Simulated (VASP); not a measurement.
VASP runs on CdTe (zinc blende) share one base input (LDA (Ceperley-Alder, Perdew-Zunger), plane waves, VASP's LDA PAW potentials (set 64)) and change the settings named in each case.

POSCAR:
```
CdTe
1
    0.0000000000     3.2400000000     3.2400000000
    3.2400000000     0.0000000000     3.2400000000
    3.2400000000     3.2400000000     0.0000000000
Cd Te
1 1
Direct
  0.0000000000   0.0000000000   0.0000000000
  0.2500000000   0.2500000000   0.2500000000
```

INCAR:
```
LREAL = .False.
ENCUT = 550
EDIFF = 1E-7   ! SCF stop (eV)
ALGO = Normal   ! blocked Davidson
LCHARG = .False.
NELM = 100
ISIF = 2
PREC = Accurate
SYSTEM = CdTe
LASPH = .True.   ! aspherical one-centre terms
LMAXMIX = 4   ! l cut-off of mixed one-centre charges
ISMEAR = 0   ! Gaussian
LWAVE = .False.
SIGMA = 0.05
```

File KPOINTS:
```
K-points
0
G
  6 6 6
0 0 0
```

POTCAR, in this order: Cd Te (LDA.64 set). Program: vasp_std.

| change | electronic steps |
|---|---|
| base run | 13 |
| LOPTICS = .TRUE., NBANDS = 10, NEDOS = 601 | 14 |
| LOPTICS = .TRUE., NBANDS = 11, NEDOS = 601 | 14 |
| LOPTICS = .TRUE., NBANDS = 13, NEDOS = 601 | 13 |
| LOPTICS = .TRUE., NBANDS = 17, NEDOS = 601 | 13 |
| LOPTICS = .TRUE., NBANDS = 25, NEDOS = 601 | 13 |
| LOPTICS = .TRUE., NBANDS = 41, NEDOS = 601 | 13 |
| LOPTICS = .TRUE., NBANDS = 73, NEDOS = 601 | 13 |
| LOPTICS = .TRUE., NBANDS = 137, NEDOS = 601 | 12 |

The compound is CdTe in the zinc blende structure. The cell was not relaxed at this level.
